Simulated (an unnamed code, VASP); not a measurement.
# Cross-check of GeCl2 between VASP and the unnamed code, part 2 of 2

Aim: how closely do two programs agree when they are given the same cell, functional and k mesh? The cell is taken from a series of runs on this material, whose earlier steps may have relaxed, scaled, displaced or heated it; both programs get it as it stands.

VASP 6.6.1 and the unnamed code.

So far: The starting structure; VASP: zone-centre phonons, LDA.

## 3. The unnamed code: zone-centre phonons, LDA

Level of this step: the unnamed code beside VASP: Kohn-Sham DFT, plane waves, LDA (unnamed code).

The unnamed code runs on its default PAW (the set named soft_2) files.

The same cell, functional (in two slightly different forms) and mesh now go to the unnamed code, which takes its cutoff from its data sets.

Contents of input.yaml:

```yaml
crystal:
  lattice:
    - [3.790459879, 0.0, 0.0]
    - [-1.8952299395, 3.2826345472, 0.0]
    - [0.0, 0.0, 29.2]
  atoms:
    - { symbol: Ge, position: [0.0, 0.0, 0.3424657534] }
    - { symbol: Cl, position: [0.3333333333, 0.6666666667, 0.3927215436] }
    - { symbol: Cl, position: [0.6666666667, 0.3333333333, 0.2922099632] }
  periodic: [true, true, false]
kpoints:
  mp_grid: { grid: [9, 9, 1] }
hamiltonian:
  xc: lda
scf:
  occupations: { method: fixed }
output:
  eigenvalues: true
phonons:
  method: dfpt
  qmesh: [3, 3, 1]
  temperatures: { t_max: 1000, t_step: 50 }
  qpath:
    path:
      - [0.0, 0.0, 0.0]
      - [0.5, 0.0, 0.0]
      - [0.33333333, 0.33333333, 0.0]
      - [0.0, 0.0, 0.0]
    npoints: 10
  isolated: true
  non_analytic_term:
    high_frequency_dielectric_tensor: [[1.9179, 0.0, 0.0], [0.0, 1.9179, 0.0], [0.0, 0.0, 1.1468]]
    born_effective_charges:
      - { species: Ge, tensor: [[4.2283, 0.0, 0.0], [0.0, 4.2283, 0.0], [0.0, 0.0, 0.4356]] }
      - { species: Cl, tensor: [[-2.1142, 0.0, 0.0], [0.0, -2.1142, 0.0], [0.0, 0.0, -0.2178]] }
      - { species: Cl, tensor: [[-2.1142, 0.0, 0.0], [0.0, -2.1142, 0.0], [0.0, 0.0, -0.2178]] }
    source: "zone-centre run at this cell"
```

The run is started by

```
$ dft run input.yaml --threads 8 --pin off --max-ram 14336MiB --backend cpu --events-out ev --progress --plain --runs-dir out
```

Numbers of over 12 decimals in the logs are rounded to 6 here.

Log:

```text
Warning: phonons: the dynamical matrix that this run interpolates holds no multipole term above the dipole-dipole one, and a site of this crystal is no centre of inversion, so its interpolated transverse optical and acoustic branches and sound speeds can stay off near Gamma, and the density of states and the thermodynamics with them. What a run solves at a wave vector of phonons.qpoints, Gamma apart, where the deck admits one, is free of this, and under fd what a larger phonons.supercell samples
Warning: crystal.symmetry: narrowed to the stabiliser of the run's FFT grids — unitary ops 12 → 6. A phonons.method: dfpt run fills in the rows of the dynamical matrix that it does not solve by its symmetry operations, which is exact only for operations that map its FFT grids onto themselves: filled in by any other, the frequencies could depend on the order in which like atoms are typed, or, by more than the grids' own error, on where the crystal sits among the grids' points. Excluded: 6 operations. The run can therefore solve more perturbations, solve them on more k-points, or both, and cost more. [rest of the remark cut]
Engine: dft, aarch64-unknown-linux-gnu
Pseudopotentials: kind: paw
Pseudopotential: Ge, paw, valence charge 14, recommended cutoff 420 eV (normal), Ge.paw
Pseudopotential: Cl, paw, valence charge 7, recommended cutoff 420 eV (normal), Cl.paw
Functional definition: SPW92
  exchange = slater_x
  correlation = pw_c
Crystal: 3 atoms, lattice volume = 363.327 Å³
Basis set: ecut = 420 eV, 7081 PW (Γ), exchange–correlation on 54×54×400 points (8 copies of the dense FFT grid, shifted against one another)
Bands: 18, of which v1, the nominal top of the filled ones, is band 14 counted from 1 (13 counted from 0)
Symmetry: 12 space group operations
k-points: 12 of 81 (irreducible under 6 space group operations, time reversal used)
Non-local potential: Ge, projectors of the file, l = 0: 2, l = 1: 2, l = 2: 3, l = 3: 1
Non-local potential: Cl, projectors of the file, l = 0: 2, l = 1: 2, l = 2: 2
PAW form: soft (Blöchl's): semilocal exchange-correlation on the pseudo side does not see the compensation charge
PAW frozen core: Ge, regenerated for the run's functional, and the local potential with it (the file was generated under x = pbe(κ = 0.804, μ = 0.219515), c = pbe(β = 0.066725))
PAW frozen core: Cl, regenerated for the run's functional, and the local potential with it (the file was generated under x = pbe(κ = 0.804, μ = 0.219515), c = pbe(β = 0.066725))
PAW one-centre angular grid: Ge, 590 points (default); XC on 64 Gauss nodes
PAW one-centre angular grid: Cl, 110 points (default); XC on 64 Gauss nodes
Initial density: superposition of atomic densities (neutral atoms: chi_scale 0, normalization atom), corrected by the library's trained network
Initial wavefunctions: pseudopotential atomic-orbital guess
Functional: x = slater, c = lda
SCF iter   1: F=—  HF=-6305.967552 eV  |F-HF|=—  |Δ(HF+E_count)|=         —  Δρ=2.81e-3  dr2=4.37e-2  ethr=1.77e-3  ⟨swp⟩=6.2  Hψ=1265  notcnv=0  defer=18
preconditioner: auto → none  [insulator: Δε(μ)=2.404 eV  Ē_g=10.557 eV  n_scr=16 (ndim 8)  ℏωp=8.3 eV  f_vac=0.776  ε∞_Penn≈1.6]
SCF iter   2: F=—  HF=-6305.958541 eV  |F-HF|=—  |Δ(HF+E_count)|=   9.01e-3  Δρ=1.55e-3  dr2=1.33e-2  ethr=1.56e-4  ⟨swp⟩=4.4  Hψ=511  notcnv=0  defer=23
SCF iter   3: F=—  HF=-6305.955146 eV  |F-HF|=—  |Δ(HF+E_count)|=   3.40e-3  Δρ=7.40e-4  dr2=1.04e-3  ethr=4.76e-5  ⟨swp⟩=3.2  Hψ=358  notcnv=0  defer=23
SCF iter   4: F=—  HF=-6305.955163 eV  |F-HF|=—  |Δ(HF+E_count)|=   1.71e-5  Δρ=1.50e-4  dr2=8.11e-5  ethr=3.71e-6  ⟨swp⟩=2.2  Hψ=422  notcnv=0  defer=23
SCF iter   5: F=—  HF=-6305.955139 eV  |F-HF|=—  |Δ(HF+E_count)|=   2.38e-5  Δρ=4.60e-5  dr2=4.29e-6  ethr=2.90e-7  ⟨swp⟩=3.1  Hψ=438  notcnv=0  defer=23
SCF iter   6: F=—  HF=-6305.955154 eV  |F-HF|=—  |Δ(HF+E_count)|=   1.50e-5  Δρ=1.11e-5  dr2=2.53e-7  ethr=1.53e-8  ⟨swp⟩=2.2  Hψ=392  notcnv=0  defer=21
SCF iter   7: F=—  HF=-6305.955131 eV  |F-HF|=—  |Δ(HF+E_count)|=   2.32e-5  Δρ=8.68e-6  dr2=1.92e-7  ethr=9.02e-10  ⟨swp⟩=2.9  Hψ=481  notcnv=0  defer=21
SCF iter   8: F=—  HF=-6305.955131 eV  |F-HF|=—  |Δ(HF+E_count)|=   2.33e-7  Δρ=2.30e-6  dr2=1.16e-8  ethr=6.86e-10  ⟨swp⟩=2.2  Hψ=396  notcnv=0  defer=21
SCF iter   9: F=—  HF=-6305.955131 eV  |F-HF|=—  |Δ(HF+E_count)|=   1.64e-8  Δρ=2.30e-7  dr2=1.38e-10  ethr=4.15e-11  ⟨swp⟩=2.3  Hψ=397  notcnv=0  defer=21
SCF iter  10: F=-6305.955131 eV  HF=-6305.955131 eV  |F-HF|=4.09e-11  |Δ(HF+E_count)|=  5.18e-11  Δρ=1.03e-8  dr2=5.12e-13  ethr=1.00e-12  ⟨swp⟩=19.2  Hψ=2174  notcnv=0
SCF 1 converged in 10 iterations: F = -6305.955131 eV  dr2 = 5.12e-13
  greatest PAW one-centre occupation: 0.999 electrons in one spin orbital (limit 2), on the Ge atom at site 0 (counted from 0), in its partial waves of l = 2
NSCF: frozen V_eff on 12 k-points
NSCF: frozen V_eff on 25 k-points
DFPT response loops at q = (0, 0, 0) (fractional): preconditioner auto → none (the input reference at scf.mixing.eps_inf says where Resta's filter doesn't serve); β = 0.50; Broyden in place of MSR1
NSCF: frozen V_eff on 90 k-points
DFPT response loops at q = (0, 0.333333, 0) (fractional): mixed as the last ones told, above
NSCF: frozen V_eff on 90 k-points
DFPT response loops at q = (0.333333, 0.333333, 0) (fractional): mixed as the last ones told, above
SCF converged after 10 iterations
Free energy (F): -6305.955131 eV
Harris-Foulkes:  -6305.955131 eV  (|F-HF|=4.09e-11)
Internal energy: -6305.955131 eV  (E = F + TS)
E sigma→0 (E₀):  -6305.955131 eV
Fermi energy:    -6.959249 eV
--- Per-component energies (eV) ---
  E_band       = -533.566996
  E_kinetic    = 430.304484
  E_local      = -37046.407142  (includes V_loc(G=0)·N_el)
  E_nonlocal   = 474.909856
  E_hartree    = 18105.658257
  E_xc         = -285.897352
  E_vxc        = -306.229456  (∫ρ·V_xc dr)
  E_paw        = -3183.071153  (= ΣΔE_a)
  E_vpaw       = -297.461805  (= ΣTr[D̂ρ^β])
  E_aug_tail   = 0.000493  (compensation charges beyond the density's cutoff)
  E_ewald      = 15196.258116
  E_core_change = 2.289310  (= ΣΔE_core)
  E_smearing   = -0.000000  (= −TS)
  E_closure    = 0.000000  (closes the sum)
  Σ components = -6305.955131   (vs F -6305.955131, Δ=0.00e0)
--- Band table (eV; the first three rows and the last of 12) ---
  k-point 0: bands = [... 10 lower, -8.9517, -8.8567, -8.8567, -7.5642, -4.4760, -2.9220, -2.9220, -0.4797]
  k-point 1: bands = [... 10 lower, -9.1037, -8.9975, -8.7539, -7.2303, -4.0599, -3.0496, -2.7791, -0.2671]
  k-point 2: bands = [... 10 lower, -9.5699, -8.9619, -8.7583, -7.0466, -3.6495, -2.6561, -2.4757, 0.0304]
  k-point 11: bands = [... 10 lower, -10.5736, -9.0348, -9.0348, -6.9592, -2.3733, -2.3733, -1.7697, 1.5220]
--- Phonons (Γ-DFPT): 6 representative perturbations + reference (Σ response iterations 31) ---
  ASR residual: 2.648e-5 → 0.000e0 eV/Å²; symmetrization residual: 4.137e-6 eV/Å²
  The last average, over the group as it would stand without the narrowing to the FFT grids, took up to 1.553e-6 eV/Å² of the zone centre's force constants
  ASR residual per site (eV/Å²): 2.65e-5 1.04e-5 9.45e-6
  Γ frequencies (cm⁻¹): 0.00 0.00 0.00 72.07 72.07 164.74 164.74 201.65 268.19
--- Phonons (arbitrary-q DFPT): 3 irreducible q on the 3×3×1 mesh ---
  q = [0.0000, 0.0000, 0.0000] (star 1, of the zone-centre solve; hermiticity 8.72e-7, symmetrization 3.99e-12, taken by the last average 1.64e-7): -0.00 -0.00 0.00 72.07 72.07 164.74 164.74 201.65 268.19
  q = [0.0000, 0.3333, 0.0000] (star 6, 9 solved perturbations on 45 of 81 k-point pairs; hermiticity 1.69e-6, symmetrization 5.05e-10, taken by the last average 6.91e-7): 12.85 26.34 62.33 84.51 99.39 157.01 190.80 197.56 238.80
  q = [0.3333, 0.3333, 0.0000] (star 2, 6 solved perturbations in 192 linear systems a pass and spin channel, the states on 45 of 81 k-point pairs; hermiticity 1.35e-6, symmetrization 6.84e-7, taken by the last average 7.13e-7): -73.71 65.48 100.63 100.63 132.35 132.35 188.60 188.60 198.23
  sum rule: each row above includes the acoustic sum rule's correction from the zone centre's row sums; it moved no ω² by more than (0.31 cm⁻¹)²
  mesh force constants: q→R imaginary residual 0.00e0; ASR residual 2.648e-5 → 0.000e0 eV/Å²; symmetrization residual 4.441e-15 eV/Å²
  interpolated dispersion: 31 rows × 9 modes
  density of states and harmonic sums: on the 21×21×1 q-mesh, interpolated from the force constants of a 3×3×1 supercell (with the dipole–dipole term of supplied tensors)
  largest difference from the sums on the solved wave vectors: F 1.10e-1 eV, S 1.19e-4 and C_V 2.26e-5 eV/K
  zero-point energy: 0.068268 eV/cell   skipped modes (ω ≤ 0): 34, of them read as no rigid motion or as one in doubt: 31 (6.576e-1 modes/cell left out, lowest -73.98 cm⁻¹)   left out of the sums: 7.38e-2 of the cell's modes: C_V's classical limit lies that fraction below 3 k_B per atom; for a crystal, a wire or a layer, F and S can be off by more, and a phonons.interpolated_qmesh denser along its periods is the remedy for the sampling
```

Run time: 73 s. Hardware: 8 threads of Arm Neoverse V2, shared host.

## 4. Side by side

Known differences besides the potentials themselves: fixed occupations in the unnamed code, narrow Gaussian smearing in VASP; the unnamed code cuts the interaction across the vacuum, VASP repeats the sheet without a dipole correction; VASP's run holds the zone centre alone; the cutoff is 420 eV in the unnamed code and 500 eV in VASP; VASP's log shows a relativistic correction to its local exchange, the unnamed code's none. Total energies have different zeros and are not compared.

The two programs side by side:

```
                  quantity  unnamed  VASP  difference
optical mode 1 to 2 (cm⁻¹)    72.1   70.4     +2.37 %
optical mode 3 to 4 (cm⁻¹)   164.7  164.9     -0.12 %
     optical mode 5 (cm⁻¹)   201.7  202.0     -0.18 %
     optical mode 6 (cm⁻¹)   268.2  266.7     +0.55 %
```

Modes are paired by rising frequency, not by their patterns, so a pair may set unlike modes beside each other; they are those without the splitting of longitudinal modes. Where the cell holds vacuum, a pressure given here is an average over it and none of the material.

## 5. Summary of results

| Property | Result |
| --- | --- |
| r.m.s. difference of the optical zone-centre modes, each program's sorted by frequency (zone-centre phonons, LDA) | 1.1 cm⁻¹ |
| difference in optical mode 1 to 2 (zone-centre phonons, LDA) | +2.4 % |

The r.m.s. difference of the optical zone-centre modes, each program's sorted by frequency is 1.1 cm⁻¹ (zone-centre phonons, LDA). Among the rows given in per cent, the largest difference of the zone-centre phonons, LDA pair is in optical mode 1 to 2, +2.4 %. How closely two codes agree says nothing of how well the functional describes the real material.

[Lines on the potential files, build, host, timing and source positions are cut from VASP's logs without a mark.]

[Logs are printed without paths, hosts, clocks, repeated set-up lines and the standing remarks that a program may print on its own settings, such as how far it seeks lower states.]

[Hosts, paths, dates, database ids (printed as entryN), source tags and the programs' standing remarks are cut or masked in the printed files.]

[VASP runs that did not converge can be left out without a line of their own.]
